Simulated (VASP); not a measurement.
The cell holds one Os (hcp) (1 0 -1 0) slab, with vacuum along c, ions free to move until forces fall under 0.03 eV/Å, no reconstruction beyond this cell, dipole correction on.

Data:

```
CELL_PARAMETERS angstrom
      4.34160     0.00000     0.00000
      0.00000     2.75542     0.00000
      0.00000     0.00000    24.68474
ATOMIC_POSITIONS crystal
  Os 0.25000 0.50000 0.37031
  Os 0.75000 0.00000 0.34406
  Os 0.25000 0.00000 0.46634
  Os 0.75000 0.50000 0.43498
  Os 0.25000 0.50000 0.56502
  Os 0.75000 0.00000 0.53366
  Os 0.25000 0.00000 0.65594
  Os 0.75000 0.50000 0.62969
```

Computed with PBE GGA, VASP's PBE PAW potentials (set 64) (plane waves; VASP 6.6.1). Run with 400 eV cut-off, 7×10×1 Γ-centred mesh, first-order Methfessel-Paxton smearing of 0.10 eV, potentials Os.

Slab and bulk use different k-meshes, so the surface energy is good to a few per cent at best. Unless said otherwise, spin-orbit coupling is left out, though it shifts the bands of the heavy elements here.

Problem. Predict its surface energy, work function, band gap (on the k-mesh).

Solution. 
```yaml
surface_energy: 3.42 J/m²
work_function: 5.05 eV
band gap (on the k-mesh): none (metal, semimetal or under 0.01 eV)
```

The cell is a thin slab with vacuum, built from Os (hcp): (100) face.
